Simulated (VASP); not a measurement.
# CsNi: a set of VASP runs

Aim: see what CsNi gives as the level of theory, the job and the settings change. The steps: rough relaxation of the start cell, reference run, total energy, forces and stress (PW91 + D4, through ASE), changed input, a single point (r2SCAN + D3(BJ) + SOC), total energy, forces and stress (PBEsol + D3 + SOC, through ASE) and relaxing cell and atoms (revTPSS + D4 + SOC, through ASE), changed input. The cell is generated by rule, not measured, and may not be a known phase. Left out of this account: 1 further run (self-consistent run: it ended without a result to show).

Calculated with VASP 6.6.1; PBE, spin-polarised from a ferromagnetic start (one magnetic atom a cell); plane waves and PAW (Cs_sv, Ni), in the first sound run; inputs show where later runs differ.

Most raw output is cut from this account.

### 1. Set-up

Before any relaxation, the start is as follows. It takes space group P6/mmm (No. 191, hexagonal). The conventional cell has a = 3.565 Å, b = 3.565 Å, c = 5.526 Å, α = 90.00°, β = 90.00°, γ = 120.00°. Nearest to Cs lie 2 Ni at 2.76 Å. Nearest to Ni lie 2 Cs at 2.76 Å. Farther neighbours are not listed.

### 2. Rough relaxation of the start cell

The start is only an estimate, so a cheap relaxation brings it near a minimum before any careful run. PBE, the usual starting point, adds the gradient of the density.

The input, INCAR:

```
SYSTEM = CsNi
PREC = Normal
ENCUT = 400
EDIFF = 1E-05
NELM = 60
ISMEAR = -1
SIGMA = 0.05
LREAL = .FALSE.
ALGO = Fast
GGA = PE
NBANDS = 16
ISPIN = 2
MAGMOM = 0 1
LMAXMIX = 4
LORBIT = 11
LWAVE = .FALSE.
LCHARG = .FALSE.
IBRION = 2
NSW = 40
ISIF = 3
EDIFFG = -0.04
```

The input, POSCAR:

```
CsNi
1.0
    3.5649299600      0.0000000000      0.0000000000
   -1.7824649800      3.0873199100      0.0000000000
    0.0000000000      0.0000000000      5.5263101600
Cs Ni
1 1
Direct
    0.0000000000      0.0000000000      0.5000000000
    0.0000000000      0.0000000000      0.0000000000
```

The input, KPOINTS:

```
Automatic mesh
0
Gamma
5 5 3
0 0 0
```

PAW data sets: Cs_sv and Ni (PBE family, release 64).

Command:

```bash
mpirun -np 1 vasp_std
```

Wall time 16 s (1 MPI rank of Intel Xeon Platinum 8488C (Sapphire Rapids), shared host); peak memory 0.13 GiB.

The cell holds one magnetic atom, so no antiferromagnetic order fits into it. The k-mesh is coarse for a metal. LASPH is off, so gradient terms of the non-spherical density inside the spheres are left out; for open d or f shells this can shift gaps and moments. This relaxation is a rough one on cheap settings, only to bring the start near its minimum. The run keeps the 24 symmetry operations of its start, so it cannot find a distortion of lower symmetry.

Step by step:

```csv
step,energy less that of the first step (eV),largest force (eV/Å),pressure (GPa),volume (Å³)
1,0.0000,0.0000,0.22,60.82
2,-0.0366,0.0000,-0.30,61.15
3,-0.0412,0.0000,-0.52,61.29
4,-0.0412,0.0000,-0.41,61.28
5,-0.0425,0.0000,-0.20,60.54
```

```csv
"conventional cell, symmetrised",before,after,change
a (Å),3.565,3.481,-2.4 %
b (Å),3.565,3.481,-2.4 %
c (Å),5.526,5.771,+4.4 %
volume (Å³/atom),30.41,30.27,-0.5 %
```

Final coordinates:

```
Cs Ni
1.0
     3.48056    0.00000    0.00000
    -1.74028    3.01425    0.00000
     0.00000    0.00000    5.77076
Cs Ni
1 1
Direct
  0.00000 0.00000 0.50000
  0.00000 0.00000 0.00000
```

Numbers from this step:

```
electrons                                         : 19
bands                                             : 16
irreducible k-points                              : 10
symmetry operations                               : 24
free energy (TOTEN)                               : -3.496 eV
energy at zero smearing                           : -3.486 eV
Fermi energy                                      : 3.540 eV
pressure                                          : -0.1996 GPa
moment of the cell, from the last line of the log : 0.5165 μB
metallic                                          : yes
SCF cycles over all ionic steps                   : 49
```

Spin moment in the PAW sphere by atom:

```csv
atom,spin moment in the PAW sphere (μB)
Cs1,-0.013
Ni2,0.581
```

It ends with forces that vanish by symmetry and a pressure of -0.20 GPa.

### 3. Reference run

A single point gives energy, forces and stress at these settings.

The input, INCAR:

```
SYSTEM = CsNi
PREC = Accurate
ENCUT = 400
EDIFF = 1E-06
NELM = 100
ISMEAR = -1
SIGMA = 0.05
LREAL = .FALSE.
ALGO = Normal
GGA = PE
NBANDS = 16
ISPIN = 2
MAGMOM = 0 1
LMAXMIX = 4
LORBIT = 11
LWAVE = .FALSE.
LCHARG = .FALSE.
ISIF = 2
```

The input, POSCAR:

```
CsNi
1.0
    3.4805618528      0.0000000000      0.0000000000
   -1.7402809264      3.0142549857      0.0000000000
    0.0000000000      0.0000000000      5.7707565198
Cs Ni
1 1
Direct
    0.0000000000      0.0000000000      0.5000000000
    0.0000000000      0.0000000000      0.0000000000
```

The input, KPOINTS:

```
Automatic mesh
0
Gamma
7 7 4
0 0 0
```

Command:

```bash
mpirun -np 1 vasp_std
```

Elapsed: 16 s, on 1 MPI rank; peak memory 0.18 GiB.

Numbers from this step:

| Item | Value |
| --- | --- |
| SCF cycles | 16 |
| irreducible k-points | 24 |
| free energy (TOTEN) | -3.492 eV |
| energy at zero smearing | -3.481 eV |
| Fermi energy | 3.667 eV |
| pressure | -0.5659 GPa |
| moment of the cell, from the last line of the log | 0.5192 μB |

Spin moment in the PAW sphere by atom:

```csv
atom,spin moment in the PAW sphere (μB)
Cs1,-0.001
Ni2,0.542
```

At these settings, which differ from those of the relaxation, the cell is under a tension of 0.6 GPa.

### 4. Total energy, forces and stress (PW91 + D4, through ASE), changed input

This step: PW91 with D4, spin-polarised from a ferromagnetic start (one magnetic atom a cell); plane waves and PAW (Cs_sv_GW, Ni_sv_GW); invented cell (VASP 6.6.1).

This run is made with a changed input; what comes of it follows.

The input, run.py:

```python
import numpy as np
from ase.calculators.vasp import Vasp
from ase.io import read
from ase.dft.bandgap import bandgap

atoms = read('CsNi.cif')

calc = Vasp(
    pp='PBE',
    prec='Accurate',
    encut=510,
    ediff=1e-06,
    nelm=79,
    ismear=1,
    sigma=0.1,
    lreal=False,
    algo='Normal',
    gga='91',
    ivdw=13,
    vdw_s6=1.0,
    vdw_s8=0.77283111,
    vdw_a1=0.39581542,
    vdw_a2=4.93405761,
    nbands=20,
    ispin=2,
    lmaxmix=4,
    lorbit=11,
    lwave=False,
    lcharg=False,
    isif=2,
    pp_version='64',
    setups={'Cs': '_sv_GW', 'Ni': '_sv_GW'},
    kpts=(1, 1, 1),
    gamma=True,
    txt='vasp.out',
    magmom=[0.0, 1.0],
)
atoms.calc = calc

print("energy (eV):", round(atoms.get_potential_energy(), 6))
print("Fermi level (eV):", round(calc.get_fermi_level(), 4))
print("forces (eV/A):")
print(np.round(atoms.get_forces(), 4))
print("stress (GPa, Voigt, tension positive):", np.round(atoms.get_stress() * 160.21766, 3))
print("magnetic moment (muB):", round(atoms.get_magnetic_moment(), 3))
gap, p1, p2 = bandgap(calc, direct=False)
print("gap on the mesh (eV):", round(gap, 4))
```

The input, CsNi.cif:

```cif
data_CsNi
_cell_length_a 3.48056185
_cell_length_b 3.48056185
_cell_length_c 5.77075652
_cell_angle_alpha 90.00000000
_cell_angle_beta 90.00000000
_cell_angle_gamma 119.99999999
_space_group_name_H-M_alt 'P1'
_space_group_name_Hall 'P 1'
_space_group_IT_number 1
loop_
_space_group_symop_operation_xyz
'x,y,z'
loop_
_atom_site_label
_atom_site_type_symbol
_atom_site_symmetry_multiplicity
_atom_site_Wyckoff_symbol
_atom_site_fract_x
_atom_site_fract_y
_atom_site_fract_z
_atom_site_occupancy
Cs1 Cs 1 a 0.0000000000 0.0000000000 0.5000000000 1
Ni1 Ni 1 a 0.0000000000 0.0000000000 0.0000000000 1
```

Potentials, in the order of the species: Cs_sv_GW and Ni_sv_GW (PBE family, release 64).

Command:

```bash
export ASE_VASP_COMMAND="mpirun -np 1 vasp_std"
python run.py
```

Run time: 35 s. Hardware: 1 MPI rank; peak memory 0.22 GiB.

The run converged, but on settings that are not sound, so its numbers are not to be trusted.

The fault in the input: one k point for a small cell (k-mesh = [1, 1, 1]). A small cell needs a mesh; Γ alone serves large cells only.

### 5. A single point (r2SCAN + D3(BJ) + SOC)

This step: r2SCAN with D3(BJ), spin-orbit coupling, spin-polarised from a ferromagnetic start; plane waves and PAW (Cs_sv, Ni); invented cell (VASP 6.6.1).

A single point gives energy, forces and stress at these settings. r2SCAN adds the kinetic-energy density, costs more than a GGA and is run with LASPH. D3 with Becke-Johnson damping keeps a finite attraction at short range. Spin-orbit coupling needs spinors and the noncollinear program, where each band holds one electron.

The input, INCAR:

```
SYSTEM = CsNi
PREC = Accurate
ENCUT = 400
EDIFF = 1E-06
NELM = 100
ISMEAR = 1
SIGMA = 0.1
LREAL = .FALSE.
ALGO = Normal
METAGGA = R2SCAN
IVDW = 12
VDW_S6 = 1
VDW_S8 = 0.78981345
VDW_A1 = 0.49484001
VDW_A2 = 5.73083694
LASPH = .TRUE.
LNONCOLLINEAR = .TRUE.
MAGMOM = 0 0 0 0.01 -0.025 0.014
NBANDS = 30
GGA_COMPAT = .FALSE.
LSORBIT = .TRUE.
LORBMOM = .TRUE.
ISYM = -1
LMAXMIX = 4
LORBIT = 11
LWAVE = .FALSE.
LCHARG = .FALSE.
ISIF = 2
```

POSCAR is that of step 3.

The input, KPOINTS:

```
Automatic mesh
0
Gamma
6 6 3
0 0 0
```

PAW data sets: Cs_sv and Ni (PBE family, release 64).

Command:

```bash
mpirun -np 1 vasp_ncl
```

The job ended after 36 min (1 MPI rank; peak memory 0.43 GiB).

The PAW data sets were made with PBE, which is usual practice but a small mismatch for other functionals. At this level the cell is under a tension of 2.4 GPa, so at these settings it is away from equilibrium. Dispersion corrections of this kind ignore metallic screening and tend to overbind metals.

This step gave:

* SCF cycles: 51
* bands: 30
* irreducible k-points: 108
* free energy (TOTEN): -34.36 eV
* energy at zero smearing: -34.36 eV
* Fermi energy: 3.676 eV
* pressure: -2.406 GPa
* moment of the cell, from the last line of the log: 0.04340, -0.1141, 0.09666 μB

Spin moment in the PAW sphere by atom:

```csv
atom,x (μB),y (μB),z (μB),size
Cs1,-0.007,0.017,-0.014,0.023
Ni2,0.093,-0.245,0.204,0.332
```

Orbital moment by atom:

```csv
atom,x (μB),y (μB),z (μB),size
Cs1,0.0000,-0.0010,0.0000,0.0010
Ni2,0.0110,-0.0280,0.0630,0.0698
```

On-site spin-orbit energy by atom:

```csv
atom,on-site spin-orbit energy (eV)
Cs1,-0.318
Ni2,-0.020
```

The pressure is -2.41 GPa and the largest force 0.000 eV/Å, so the cell is not at a minimum at these settings.

### 6. Total energy, forces and stress (PBEsol + D3 + SOC, through ASE)

This step: PBEsol with D3, spin-orbit coupling, spin-polarised from a ferromagnetic start; plane waves and PAW (Cs_sv, Ni); invented cell (VASP 6.6.1).

A single point gives energy, forces and stress at these settings. PBEsol restores the gradient expansion of exchange and is tuned for the cells of solids. D3 makes the C6 coefficients depend on coordination; zero damping switches the term off at short range.

The input, run.py:

```python
import numpy as np
from ase.calculators.vasp import Vasp
from ase.io import read
from ase.dft.bandgap import bandgap

atoms = read('CsNi.cif')

calc = Vasp(
    xc='pbesol',
    pp='PBE',
    prec='Accurate',
    encut=400,
    ediff=1e-06,
    nelm=100,
    ismear=0,
    sigma=0.01,
    lreal=False,
    algo='Normal',
    ivdw=11,
    lnoncollinear=True,
    nbands=30,
    gga_compat=False,
    lasph=True,
    lsorbit=True,
    lorbmom=True,
    isym=-1,
    lmaxmix=4,
    lorbit=11,
    lwave=False,
    lcharg=False,
    isif=2,
    pp_version='64',
    setups={'Cs': '_sv', 'Ni': ''},
    kpts=(6, 6, 3),
    gamma=True,
    txt='vasp.out',
    custom={'MAGMOM': '0 0 0 0.577 0.577 0.577'},
)
atoms.calc = calc

print("energy (eV):", round(atoms.get_potential_energy(), 6))
print("Fermi level (eV):", round(calc.get_fermi_level(), 4))
print("forces (eV/A):")
print(np.round(atoms.get_forces(), 4))
print("stress (GPa, Voigt, tension positive):", np.round(atoms.get_stress() * 160.21766, 3))
gap, p1, p2 = bandgap(calc, direct=False)
print("gap on the mesh (eV):", round(gap, 4))
```

CsNi.cif is that of step 4.

Command:

```bash
export ASE_VASP_COMMAND="mpirun -np 1 vasp_ncl"
python run.py
```

The job ended after 3 min (1 MPI rank; peak memory 0.38 GiB).

At this level the cell is under a tension of 4.4 GPa, so at these settings it is away from equilibrium.

Numbers from this step:

| Item | Value |
| --- | --- |
| SCF cycles | 17 |
| free energy (TOTEN) | -4.880 eV |
| energy at zero smearing | -4.880 eV |
| Fermi energy | 3.347 eV |
| pressure | -4.421 GPa |
| moment of the cell, from the last line of the log | 0.03452, 0.03350, 0.05507 μB |

Spin moment in the PAW sphere by atom:

```csv
atom,x (μB),y (μB),z (μB),size
Cs1,-0.005,-0.005,-0.004,0.008
Ni2,0.075,0.074,0.079,0.132
```

Orbital moment by atom:

```csv
atom,x (μB),y (μB),z (μB),size
Cs1,0.0000,0.0000,0.0000,0.0000
Ni2,0.0120,0.0120,0.0170,0.0240
```

On-site spin-orbit energy by atom:

```csv
atom,on-site spin-orbit energy (eV)
Cs1,-0.341
Ni2,-0.022
```

The pressure is -4.42 GPa and the largest force 0.000 eV/Å, so the cell is not at a minimum at these settings.

### 7. Relaxing cell and atoms (revTPSS + D4 + SOC, through ASE), changed input

This step: revTPSS with D4, spin-orbit coupling, spin-polarised from a ferromagnetic start; plane waves and PAW (Cs_sv, Ni); invented cell (VASP 6.6.1).

Properties are meant for the cell that this level of theory prefers, so cell and atoms are relaxed first (ISIF = 3) until forces and stress are small; EDIFFG sets the threshold. Some settings are moved from the usual, to see what they do.

The input, run.py:

```python
import numpy as np
from ase.calculators.vasp import Vasp
from ase.io import read

atoms = read('CsNi.cif')

calc = Vasp(
    xc='revtpss',
    pp='PBE',
    prec='Accurate',
    encut=600,
    ediff=1e-06,
    nelm=100,
    ismear=-1,
    sigma=0.1,
    lreal=False,
    algo='Normal',
    ivdw=13,
    vdw_s6=1.0,
    vdw_s8=1.53089454,
    vdw_a1=0.44880597,
    vdw_a2=4.64042317,
    lasph=True,
    lnoncollinear=True,
    nbands=30,
    gga_compat=False,
    lsorbit=True,
    lorbmom=True,
    isym=-1,
    lmaxmix=4,
    lorbit=11,
    lwave=False,
    lcharg=False,
    ibrion=2,
    nsw=60,
    isif=3,
    ediffg=-0.01,
    pp_version='64',
    setups={'Cs': '_sv', 'Ni': ''},
    kpts=(6, 6, 3),
    gamma=True,
    txt='vasp.out',
    custom={'MAGMOM': '0 0 0 0.577 0.577 0.577'},
)
atoms.calc = calc

print("energy (eV):", round(atoms.get_potential_energy(), 6))
print("Fermi level (eV):", round(calc.get_fermi_level(), 4))
print("forces (eV/A):")
print(np.round(atoms.get_forces(), 4))
print("stress (GPa, Voigt, tension positive):", np.round(atoms.get_stress() * 160.21766, 3))
print("cell (A, degrees):", np.round(atoms.cell.cellpar(), 4))
print("volume (A^3):", round(atoms.get_volume(), 4))
print("positions:")
print(np.round(atoms.get_scaled_positions(), 5))
```

CsNi.cif is that of step 6.

Wall time 11 min (1 MPI rank).

The run was cut off at its time limit.

### 8. Summary of results

```json
{"pressure (PBE, 7×7×4 mesh, ferromagnetic start)": "-0.566 GPa (xx, yy, zz: 0.00, 0.00, -1.70)", "moment of the cell (PBE, 7×7×4 mesh, ferromagnetic start)": "0.519 μB", "largest site moment (PBE, 7×7×4 mesh, ferromagnetic start)": "0.542 μB on Ni2", "pressure (r2SCAN + D3(BJ) + SOC, 6×6×3 mesh, ferromagnetic start)": "-2.41 GPa (xx, yy, zz: -2.13, -2.13, -2.96)", "largest site moment (r2SCAN + D3(BJ) + SOC, 6×6×3 mesh, ferromagnetic start)": "0.332 μB on Ni2", "pressure (PBEsol + D3 + SOC, 6×6×3 mesh, ferromagnetic start)": "-4.42 GPa (xx, yy, zz: -3.87, -3.87, -5.53)", "largest site moment (PBEsol + D3 + SOC, 6×6×3 mesh, ferromagnetic start)": "0.132 μB on Ni2"}
```

In words: Total energies from different functionals or data sets have different zeros and can't be compared. A single point (r2SCAN + D3(BJ) + SOC): Of the orbital moment by atom, the largest in size is 0.0698 μB, on Ni2. A single point (r2SCAN + D3(BJ) + SOC): Of the on-site spin-orbit energy by atom, the largest in size is -0.318 eV, on Cs1; means by element: Cs -0.318, Ni -0.020. Total energy, forces and stress (PBEsol + D3 + SOC, through ASE): Of the spin moment in the PAW sphere by atom, the largest in size is 0.132 μB, on Ni2. Total energy, forces and stress (PBEsol + D3 + SOC, through ASE): Of the orbital moment by atom, the largest in size is 0.0240 μB, on Ni2. Total energy, forces and stress (PBEsol + D3 + SOC, through ASE): Of the on-site spin-orbit energy by atom, the largest in size is -0.341 eV, on Cs1; means by element: Cs -0.341, Ni -0.022. The k-sampling is coarse for a metal, so the Fermi level, moments, pressures and the shape of the cell carry errors. Only the typed magnetic starts were tried, so the magnetic ground state may differ and with it the other results. No search among competing phases was made. All values are for a static lattice at zero temperature.

[Lines on the potential files, build, host, timing and source positions are cut from VASP's logs without a mark.]

[Logs are printed without paths, hosts, clocks, repeated set-up lines and the standing remarks that a program may print on its own settings, such as how far it seeks lower states.]

[Hosts, paths, dates, database ids (printed as entryN), source tags and the programs' standing remarks are cut or masked in the printed files.]

[A measured line is paired with the nearest computed mode of its activity, which favours agreement.]

[In band tables of VASP the shares of atoms and orbitals are scaled to a sum of 1 inside the atoms' spheres.]
